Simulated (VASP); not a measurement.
All values below come from LDA (Ceperley-Alder, Perdew-Zunger), VASP's LDA PAW potentials (set 64) (plane waves; VASP 6.6.1).

Input for VASP

### KPOINTS
```
k-points along high-symmetry lines
15
Line-mode
Reciprocal
  0.000000   0.000000   0.000000 ! GAMMA
  0.500000   0.000000   0.500000 ! X

  0.500000   0.000000   0.500000 ! X
  0.625000   0.250000   0.625000 ! U

  0.375000   0.375000   0.750000 ! K
  0.000000   0.000000   0.000000 ! GAMMA

  0.000000   0.000000   0.000000 ! GAMMA
  0.500000   0.500000   0.500000 ! L

  0.500000   0.500000   0.500000 ! L
  0.500000   0.250000   0.750000 ! W

  0.500000   0.250000   0.750000 ! W
  0.500000   0.000000   0.500000 ! X
```

**POSCAR**
```
Al
1
    0.0000000000     1.9901423089     1.9901423089
    1.9901423089     0.0000000000     1.9901423089
    1.9901423089     1.9901423089     0.0000000000
Al
1
Direct
  0.0000000000   0.0000000000   0.0000000000
```

INCAR:
```
SYSTEM = Al
PREC = Accurate
ENCUT = 400
EDIFF = 1E-7
NELM = 100
ALGO = Normal
LREAL = .FALSE.
LASPH = .TRUE.
ISMEAR = 0
SIGMA = 0.05
LWAVE = .FALSE.
LCHARG = .FALSE.
LORBIT = 11
ICHARG = 11
```

POTCAR, in this order: Al (LDA.64 set). Program: vasp_std. Read from the step before: CHGCAR.

The resulting files:

File OUTCAR:
```
 ion  position               nearest neighbor table
   1  0.000  0.000  0.000-
  LATTYP: Found a face centered cubic cell.
 ALAT       =     3.9802846178
 Subroutine PRICEL returns:
 Original cell was already a primitive cell.
 Subroutine GETGRP returns: Found 48 space group operations
The static configuration has the point symmetry O_h .
The dynamic configuration has the point symmetry O_h .
 Subroutine INISYM returns: Found 48 space group operations
   k-points           NKPTS =     90   k-points in BZ     NKDIM =     90   number of bands    NBANDS=      5
   number of dos      NEDOS =    301   number of ions     NIONS =      1
   total plane-waves  NPLWV =   5832
   dimension x,y,z NGX =    18 NGY =   18 NGZ =   18
   dimension x,y,z NGXF=    36 NGYF=   36 NGZF=   36
   ions per type =               1
   PREC   = accura    normal or accurate (medium, high low for compatibility)
   ISTART =      0    job   : 0-new  1-cont  2-samecut
   ICHARG =     11    charge: 1-file 2-atom 10-const
   ISPIN  =      1    spin polarized calculation?
   LNONCOLLINEAR =      F non collinear calculations
   LSORBIT =      F    spin-orbit coupling
   INIWAV =      1    electr: 0-lowe 1-rand  2-diag
   ENCUT  =  400.0 eV  29.40 Ry    5.42 a.u.   4.59  4.59  4.59*2*pi/ulx,y,z
   NELM   =    100;   NELMIN=  2; NELMDL= -5     # of ELM steps
   EDIFF  = 0.1E-06   stopping-criterion for ELM
   LREAL  =      F    real-space projection
   NLSPLINE    = F    spline interpolate recip. space projectors
   LMAXMIX     =    2 max onsite mixed and CHGCAR
   VOSKOWN=      0    Vosko Wilk Nusair interpolation
   EDIFFG = 0.1E-05   stopping-criterion for IOM
   NSW    =      0    number of steps for IOM
   NBLOCK =      1;   KBLOCK =      1    inner block; outer block
   IBRION =     -1    ionic relax: 0-MD 1-quasi-New 2-CG
   NFREE  =      0    steps in history (QN), initial steepest desc. (CG)
   ISIF   =      2    stress and relaxation
   ISYM   =      2    0-nonsym 1-usesym 2-fastsym
   TEIN   =    0.0    initial temperature
   TEBEG  =    0.0;   TEEND  =   0.0 temperature during run
   SMASS  =  -3.00    Nose mass-parameter (am)
...
```

**OSZICAR**
```
       N       E                     dE             d eps       ncg     rms          rms(c)
DAV:   1    -0.232519611742E+01   -0.23252E+01   -0.71066E+02  1040   0.240E+02
DAV:   2    -0.382282218745E+01   -0.14976E+01   -0.13760E+01  1165   0.250E+01
DAV:   3    -0.383785805409E+01   -0.15036E-01   -0.14978E-01  1285   0.278E+00
DAV:   4    -0.383789645196E+01   -0.38398E-04   -0.38396E-04  1270   0.134E-01
DAV:   5    -0.383789659305E+01   -0.14109E-06   -0.14093E-06  1270   0.599E-03
DAV:   6    -0.383789659301E+01    0.47621E-10   -0.98936E-09  1305   0.432E-04
   1 F= -.38378966E+01 E0= -.38369656E+01  d E =-.186208E-02
```

**OUTCAR**
```
 val. band max:        7.3861443824   @ k =   0.5000   0.2500   0.7500

 cond. band min:       7.4296033948   @ k =   0.3214   0.3214   0.6429



 k-point     1 :       0.0000    0.0000    0.0000
  band No.  band energies     occupation
      1      -3.1451      2.00000
      2      21.0955      0.00000
      3      21.0955      0.00000
      4      21.0955      0.00000
      5      22.7675      0.00000

 k-point     2 :       0.0357    0.0000    0.0357
  band No.  band energies     occupation
      1      -3.0975      2.00000
      2      20.5752      0.00000
      3      20.5752      0.00000
      4      20.7438      0.00000
      5      22.6541      0.00000

 k-point     3 :       0.0714    0.0000    0.0714
  band No.  band energies     occupation
      1      -2.9550      2.00000
      2      19.6987      0.00000
      3      19.6987      0.00000
      4      19.9599      0.00000
      5      22.3391      0.00000

 k-point     4 :       0.1071    0.0000    0.1071
  band No.  band energies     occupation
      1      -2.7178      2.00000
      2      18.8208      0.00000
      3      18.8208      0.00000
      4      19.0559      0.00000
      5      21.8806      0.00000

 k-point     5 :       0.1429    0.0000    0.1429
  band No.  band energies     occupation
      1      -2.3864      2.00000
      2      17.9989      0.00000
      3      17.9989      0.00000
      4      18.1601      0.00000
      5      21.3400      0.00000

 k-point     6 :       0.1786    0.0000    0.1786
  band No.  band energies     occupation
      1      -1.9615      2.00000
      2      17.2475      0.00000
      3      17.2475      0.00000
      4      17.3177      0.00000
      5      20.3738      0.00000

 k-point     7 :       0.2143    0.0000    0.2143
  band No.  band energies     occupation
      1      -1.4440      2.00000
      2      16.5480      0.00000
      3      16.5718      0.00000
      4      16.5718      0.00000
...
```

The density is held fixed in this step, so its total energy and stress have no physical meaning. Al is a metal: the valence band maximum and conduction band minimum in OUTCAR are only the highest filled and lowest empty levels among the k-points of the path, and the space between them is no band gap. The filling also comes from these points alone, so the Fermi level should be taken from a run on a regular mesh.

The compound is Al in the fcc structure. It was relaxed first, which changed the volume by -5 %.
